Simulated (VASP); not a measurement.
These are PBE GGA, VASP's PBE PAW potentials (set 64) (plane waves; VASP) values and carry that method's errors.

A VASP calculation is set up with these files.

POSCAR:
```
BaS3
1
    6.9842267154     0.0000000000     0.0000000000
    0.0000000000     6.9842267154     0.0000000000
    0.0000000000     0.0000000000     4.2283676881
Ba S
2 6
Direct
  0.0000000000   0.0000000000   0.0000000000
  0.5000000000   0.5000000000   0.0000000000
  0.0000000000   0.5000000000   0.2102347411
  0.5000000000   0.0000000000   0.7897652589
  0.1786633894   0.3213366106   0.4741714938
  0.6786633894   0.1786633894   0.5258285062
  0.3213366106   0.8213366106   0.5258285062
  0.8213366106   0.6786633894   0.4741714938
```

File KPOINTS:
```
K-points
0
gamma
 4 4 6
0 0 0
```

### INCAR
```
SYSTEM  =  BaS3
PREC  =  Accurate; ENCUT  =  400; LREAL  =  .False.
LASPH  =  .True.
EDIFF  =  1E-7; NELM  =  100; ALGO  =  Normal
LMAXMIX  =  4
ISMEAR  =  -5
GGA  =  PE
ISIF  =  2
LWAVE  =  .False.; LCHARG  =  .True.; LORBIT  =  11
NEDOS  =  601
LEFG  =  .True.
```

POTCAR, in this order: Ba_sv S (PBE.64 set). Program: vasp_std.

Output

### OSZICAR
```
       N       E                     dE             d eps       ncg     rms          rms(c)
DAV:   1     0.331202685340E+03    0.33120E+03   -0.21698E+04  1584   0.121E+03
DAV:   2    -0.122516541819E+02   -0.34345E+03   -0.33960E+03  2335   0.241E+02
DAV:   3    -0.371661335004E+02   -0.24914E+02   -0.24823E+02  2070   0.696E+01
DAV:   4    -0.377874839715E+02   -0.62135E+00   -0.62037E+00  2416   0.115E+01
DAV:   5    -0.377978735158E+02   -0.10390E-01   -0.10385E-01  2077   0.142E+00    0.200E+01
DAV:   6    -0.371148628578E+02    0.68301E+00   -0.14259E+00  1942   0.551E+00    0.125E+01
DAV:   7    -0.370798020355E+02    0.35061E-01   -0.99141E-01  2008   0.430E+00    0.228E+00
DAV:   8    -0.370690779946E+02    0.10724E-01   -0.80335E-02  1920   0.145E+00    0.923E-01
DAV:   9    -0.370704240500E+02   -0.13461E-02   -0.21159E-02  1992   0.598E-01    0.333E-01
DAV:  10    -0.370707558375E+02   -0.33179E-03   -0.16195E-03  2312   0.215E-01    0.142E-01
DAV:  11    -0.370709979195E+02   -0.24208E-03   -0.46453E-04  2016   0.111E-01    0.684E-02
DAV:  12    -0.370710676873E+02   -0.69768E-04   -0.15819E-04  2152   0.625E-02    0.461E-02
DAV:  13    -0.370710845329E+02   -0.16846E-04   -0.25926E-05  1960   0.275E-02    0.269E-02
DAV:  14    -0.370710858239E+02   -0.12909E-05   -0.26507E-06  2176   0.818E-03    0.158E-02
DAV:  15    -0.370710853583E+02    0.46559E-06   -0.19840E-06  1976   0.621E-03    0.333E-03
DAV:  16    -0.370710854268E+02   -0.68560E-07   -0.41813E-07  1726   0.289E-03
   1 F= -.37071085E+02 E0= -.37071085E+02  d E =0.000000E+00
```

### OUTCAR
```
------------------------ aborting loop because EDIFF is reached ----------------------------------------
  FORCE on cell =-STRESS in cart. coord.  units (eV):
  Direction    XX          YY          ZZ          XY          YZ          ZX
  --------------------------------------------------------------------------------------
  Total       -0.0121958     -0.0121958      0.1090484      0.0000000      0.0000000      0.0000000
  in kB       -0.0947350     -0.0947350      0.8470722      0.0000000      0.0000000      0.0000000
  external PRESSURE =       0.2192007 kB  Pullay stress =       0.0000000 kB
  volume of cell :      206.26
      direct lattice vectors                 reciprocal lattice vectors
     6.984226715  0.000000000  0.000000000     0.143179774  0.000000000  0.000000000
     0.000000000  6.984226715  0.000000000     0.000000000  0.143179774  0.000000000
     0.000000000  0.000000000  4.228367688     0.000000000  0.000000000  0.236497881
 POSITION                                       TOTAL-FORCE (eV/Angst)
 -----------------------------------------------------------------------------------
      0.00000      0.00000      0.00000         0.000000     -0.000000      0.000000
      3.49211      3.49211      0.00000        -0.000000     -0.000000      0.000000
      0.00000      3.49211      0.88895         0.000000     -0.000000     -0.000344
      3.49211      0.00000      3.33942         0.000000      0.000000      0.000344
      1.24783      2.24429      2.00497        -0.009574      0.009574     -0.000012
      4.73994      1.24783      2.22340        -0.009574     -0.009574      0.000012
      2.24429      5.73640      2.22340         0.009574      0.009574      0.000012
      5.73640      4.73994      2.00497         0.009574     -0.009574     -0.000012
 -----------------------------------------------------------------------------------
    total drift:                                0.000000      0.000000      0.000000
  FREE ENERGIE OF THE ION-ELECTRON SYSTEM (eV)
  ---------------------------------------------------
  free  energy   TOTEN  =       -37.0710854268 eV

  energy  without entropy=      -37.0710854268  energy(sigma->0) =      -37.07108543

 total charge

# of ion       s       p       d       tot
------------------------------------------
    1        1.998   5.609   0.259   7.866
    2        1.998   5.609   0.259   7.866
    3        1.362   2.248   0.000   3.611
    4        1.362   2.248   0.000   3.611
    5        1.349   2.346   0.000   3.695
    6        1.349   2.346   0.000   3.695
    7        1.349   2.346   0.000   3.695
    8        1.349   2.346   0.000   3.695
--------------------------------------------------
tot         12.117  25.101   0.517  37.735

 Electric field gradients after diagonalization (V/A^2)
 (convention: |V_zz| > |V_xx| > |V_yy|)
----------------------------------------------------------------------
 ion       V_xx      V_yy      V_zz     asymmetry (V_yy - V_xx)/ V_zz
----------------------------------------------------------------------
   1      14.449    14.449   -28.899       0.000
   2      14.449    14.449   -28.899       0.000
   3     199.995    51.785  -251.780       0.589
   4     199.995    51.785  -251.780       0.589
   5    -138.482  -107.744   246.226       0.125
   6    -138.482  -107.744   246.226       0.125
   7    -138.482  -107.744   246.226       0.125
   8    -138.482  -107.744   246.226       0.125
```
(Selected blocks of OUTCAR.)

The compound is BaS3 in the sg113 structure. It was relaxed first.
